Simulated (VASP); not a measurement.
Level of theory: PBE GGA with D3 dispersion (zero damping), VASP's PBE PAW potentials (set 64) (plane waves; VASP).

A VASP calculation is set up with these files.

File KPOINTS:
```
k-points along high-symmetry lines
15
Line-mode
Reciprocal
  0.000000   0.000000   0.000000 ! GAMMA
  0.500000   0.000000   0.500000 ! X

  0.500000   0.000000   0.500000 ! X
  0.625000   0.250000   0.625000 ! U

  0.375000   0.375000   0.750000 ! K
  0.000000   0.000000   0.000000 ! GAMMA

  0.000000   0.000000   0.000000 ! GAMMA
  0.500000   0.500000   0.500000 ! L

  0.500000   0.500000   0.500000 ! L
  0.500000   0.250000   0.750000 ! W

  0.500000   0.250000   0.750000 ! W
  0.500000   0.000000   0.500000 ! X
```

**INCAR**
```
SYSTEM=CoSi2
PREC=Accurate; ENCUT=520; LREAL=.False.
LASPH=.True.; ICHARG=11
EDIFF=1E-7; NELM=100; ALGO=Normal
LMAXMIX=4
ISMEAR=0; SIGMA=0.05
GGA=PE; IVDW=11
LWAVE=.False.; LCHARG=.False.; LORBIT=11
```

File POSCAR:
```
CoSi2
1
    0.0000000000     2.6586066172     2.6586066172
    2.6586066172     0.0000000000     2.6586066172
    2.6586066172     2.6586066172     0.0000000000
Co Si
1 2
Direct
  0.0000000000   0.0000000000   0.0000000000
  0.2500000000   0.2500000000   0.2500000000
  0.7500000000   0.7500000000   0.7500000000
```

POTCAR, in this order: Co Si (PBE.64 set). Program: vasp_std. Read from the step before: CHGCAR.

What VASP printed:

### OUTCAR
```
 ion  position               nearest neighbor table
   1  0.000  0.000  0.000-   3 2.30   3 2.30   3 2.30   2 2.30   3 2.30   2 2.30   2 2.30   2 2.30
  LATTYP: Found a face centered cubic cell.
 ALAT       =     5.3172132344
 Subroutine PRICEL returns:
 Original cell was already a primitive cell.
 Subroutine GETGRP returns: Found 48 space group operations
The static configuration has the point symmetry O_h .
The dynamic configuration has the point symmetry O_h .
 Subroutine INISYM returns: Found 48 space group operations
   k-points           NKPTS =     90   k-points in BZ     NKDIM =     90   number of bands    NBANDS=     12
   number of dos      NEDOS =    301   number of ions     NIONS =      3
   total plane-waves  NPLWV =  21952
   dimension x,y,z NGX =    28 NGY =   28 NGZ =   28
   dimension x,y,z NGXF=    56 NGYF=   56 NGZF=   56
   ions per type =               1   2
   PREC   = accura    normal or accurate (medium, high low for compatibility)
   ISTART =      0    job   : 0-new  1-cont  2-samecut
   ICHARG =     11    charge: 1-file 2-atom 10-const
   ISPIN  =      1    spin polarized calculation?
   LNONCOLLINEAR =      F non collinear calculations
   LSORBIT =      F    spin-orbit coupling
   INIWAV =      1    electr: 0-lowe 1-rand  2-diag
   ENCUT  =  520.0 eV  38.22 Ry    6.18 a.u.   6.99  6.99  6.99*2*pi/ulx,y,z
   NELM   =    100;   NELMIN=  2; NELMDL= -5     # of ELM steps
   EDIFF  = 0.1E-06   stopping-criterion for ELM
   LREAL  =      F    real-space projection
   NLSPLINE    = F    spline interpolate recip. space projectors
   LMAXMIX     =    4 max onsite mixed and CHGCAR
   VOSKOWN=      0    Vosko Wilk Nusair interpolation
   EDIFFG = 0.1E-05   stopping-criterion for IOM
   NSW    =      0    number of steps for IOM
   NBLOCK =      1;   KBLOCK =      1    inner block; outer block
   IBRION =     -1    ionic relax: 0-MD 1-quasi-New 2-CG
   NFREE  =      0    steps in history (QN), initial steepest desc. (CG)
   ISIF   =      2    stress and relaxation
   ISYM   =      2    0-nonsym 1-usesym 2-fastsym
   TEIN   =    0.0    initial temperature
   TEBEG  =    0.0;   TEEND  =   0.0 temperature during run
   SMASS  =  -3.00    Nose mass-parameter (am)
   PSTRESS=    0.0 pullay stress
   NELECT =      17.0000    total number of electrons
   EFERMI =   0.00;   METHOD = LEGACY
   ISMEAR =     0;   SIGMA  =   0.05  broadening in eV -4-tet -1-fermi 0-gaus
   IALGO  =     38    algorithm
   LDIAG  =      T    sub-space diagonalisation (order eigenvalues)
   IMIX   =      4    mixing-type and parameters
     AMIX     =   0.40;   BMIX     =  1.00
     AMIX_MAG =   1.60;   BMIX_MAG =  1.00
     AMIN     =   0.10
   GGA     = PE    functional components
   VOSKOWN =     0    Vosko Wilk Nusair interpolation
   LHFCALC =     F    Hartree Fock is set to
   LHFONE  =     F    Hartree Fock one center treatment
   AEXX    =    0.0000 exact exchange contribution
   IVDW    =    11    specifies the selected vdW correction
   LEPSILON=     F    determine dielectric tensor
   LRPA    =     F    only Hartree local field effects (RPA)
  energy-cutoff  :      520.00
  volume of cell :       37.58
      direct lattice vectors                 reciprocal lattice vectors
     0.000000000  2.658606617  2.658606617    -0.188068440  0.188068440  0.188068440
     2.658606617  0.000000000  2.658606617     0.188068440 -0.188068440  0.188068440
     2.658606617  2.658606617  0.000000000     0.188068440  0.188068440 -0.188068440
 k-point     1 :   0.0000 0.0000 0.0000  plane waves:     965
 k-point     2 :   0.0357 0.0000 0.0357  plane waves:     969
 k-point     3 :   0.0714 0.0000 0.0714  plane waves:     990
 k-point     4 :   0.1071 0.0000 0.1071  plane waves:     986
 k-point     5 :   0.1429 0.0000 0.1429  plane waves:     994
 k-point     6 :   0.1786 0.0000 0.1786  plane waves:     998
 k-point     7 :   0.2143 0.0000 0.2143  plane waves:     998
 k-point     8 :   0.2500 0.0000 0.2500  plane waves:     998
 k-point     9 :   0.2857 0.0000 0.2857  plane waves:    1018
 k-point    10 :   0.3214 0.0000 0.3214  plane waves:    1018
 k-point    11 :   0.3571 0.0000 0.3571  plane waves:    1026
...
```

OSZICAR:
```
       N       E                     dE             d eps       ncg     rms          rms(c)
DAV:   1     0.693744772429E+02    0.69374E+02   -0.71295E+03  2160   0.135E+03
DAV:   2    -0.150475500424E+02   -0.84422E+02   -0.79001E+02  2200   0.254E+02
DAV:   3    -0.187847283113E+02   -0.37372E+01   -0.36523E+01  2808   0.626E+01
DAV:   4    -0.188670026651E+02   -0.82274E-01   -0.81106E-01  2720   0.825E+00
DAV:   5    -0.188692709736E+02   -0.22683E-02   -0.22671E-02  2808   0.146E+00
DAV:   6    -0.188693883330E+02   -0.11736E-03   -0.11736E-03  3220   0.280E-01
DAV:   7    -0.188693896908E+02   -0.13578E-05   -0.13581E-05  2864   0.276E-02
DAV:   8    -0.188693897561E+02   -0.65245E-07   -0.63343E-07  2292   0.435E-03
   1 F= -.19750060E+02 E0= -.19749006E+02  d E =-.210926E-02
```

**OUTCAR**
```
 val. band max:       11.3945835503   @ k =   0.0268   0.0268   0.0536

 cond. band min:      11.4139633403   @ k =   0.0714   0.0714   0.0714



 k-point     1 :       0.0000    0.0000    0.0000
  band No.  band energies     occupation
      1      -2.9051      2.00000
      2       6.2122      2.00000
      3       6.2122      2.00000
      4       6.2122      2.00000
      5       8.4074      2.00000
      6       8.4074      2.00000
      7      11.3640      1.70235
      8      13.8448      0.00000
      9      13.8448      0.00000
     10      13.8679      0.00000
     11      13.8835      0.00000
     12      13.8835      0.00000

 k-point     2 :       0.0357    0.0000    0.0357
  band No.  band energies     occupation
      1      -2.8788      2.00000
      2       6.1652      2.00000
      3       6.2134      2.00000
      4       6.2134      2.00000
      5       8.3832      2.00000
      6       8.4145      2.00000
      7      11.3937      1.15841
      8      13.2088      0.00000
      9      13.2088      0.00000
     10      13.7552      0.00000
     11      13.9426      0.00000
     12      14.5579      0.00000

 k-point     3 :       0.0714    0.0000    0.0714
  band No.  band energies     occupation
      1      -2.8000      2.00000
      2       6.0321      2.00000
      3       6.2172      2.00000
      4       6.2172      2.00000
      5       8.3095      2.00000
      6       8.4352      2.00000
      7      11.4723      0.04316
      8      12.5917      0.00000
      9      12.5917      0.00000
     10      13.4711      0.00000
     11      14.1222      0.00000
     12      15.2369      0.00000

 k-point     4 :       0.1071    0.0000    0.1071
  band No.  band energies     occupation
      1      -2.6690      2.00000
      2       5.8333      2.00000
      3       6.2244      2.00000
      4       6.2244      2.00000
      5       8.1827      2.00000
      6       8.4688      2.00000
      7      11.5751      0.00000
...
```

The density is held fixed in this step, so its total energy and stress have no physical meaning.

The compound is CoSi2 in the fluorite structure. It was relaxed first. The run is not spin-polarised, so no magnetic state was tried. The electron count is odd and the run is not spin-polarised, which forces a metal.
